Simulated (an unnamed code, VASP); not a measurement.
One calculation of Mo2SeS3 (an interface model), two programs

```
S Mo Se
1.0
     3.17561    0.00000    0.00000
    -1.58780    2.75016    0.00000
     0.00000    0.00000   24.52000
S Mo Se
3 2 1
Cartesian
  1.5878 0.9167 7.7962
  1.5878 0.9167 10.8778
  0.0000 0.0000 13.5342
  0.0000 1.8334 9.3404
  0.0000 1.8334 15.0584
  0.0000 0.0000 16.7631
```

Alike in both runs: functional PBEsol; dispersion D3(BJ); k mesh 12 × 12 × 1; occupations gaussian, width 0.04 eV; no spin polarisation.

The unnamed code relaxed the structure, and its values are those at the end. VASP's run is a single point on that final structure, the one shown.

|  | VASP | unnamed code |
| --- | --- | --- |
| version | VASP 6.6.1 | unnamed code |
| potentials or method | VASP PAW PBE potentials, release 64 (S, Mo_sv, Se) | scalar-relativistic, plane waves, PAW |
| plane-wave cutoff (eV) | 520 | 420 |
| valence electrons in the cell | 52 | 62 |

VASP gave:

* gap on the k mesh at the Fermi level (eV): 0.69
* least direct gap on the mesh (eV): 1.64
* rms of the force components (eV/Å): 0.015

Q: Which values does the unnamed code return?

A: gap on the k mesh at the Fermi level (eV): 0.67; least direct gap on the mesh (eV): 1.63; rms of the force components (eV/Å): 0.001.

The two sets of potentials don't hold the same shells in valence. The unnamed code warned: «structure_snapped_to_symmetry».

Caveats: the PAW data sets were made with another functional, which shifts forces and pressure a little (VASP). Expect the measured gap to be larger: semilocal functionals such as PBEsol lack the derivative discontinuity.

Cost of the runs:

|  | unnamed code | VASP |
| --- | --- | --- |
| wall time | 45 s | not given |
| run on | 2 threads | 1 core |
| processor | Intel Xeon Platinum 8488C (Sapphire Rapids) | Intel Xeon 6975P-C (Granite Rapids) |
| launch command | `dft run input.yaml --threads 2 --pin off --max-ram 5120MiB --backend cpu --events-out ev --progress --plain --runs-dir out` | `mpirun -np 1 vasp_std > vasp.out` |

Each time is that of a single run on a host shared with other jobs, which can slow it. The unnamed code's time covers its whole relaxation, of 5 steps. The unnamed code was a development build. These times show the scale of the cost.
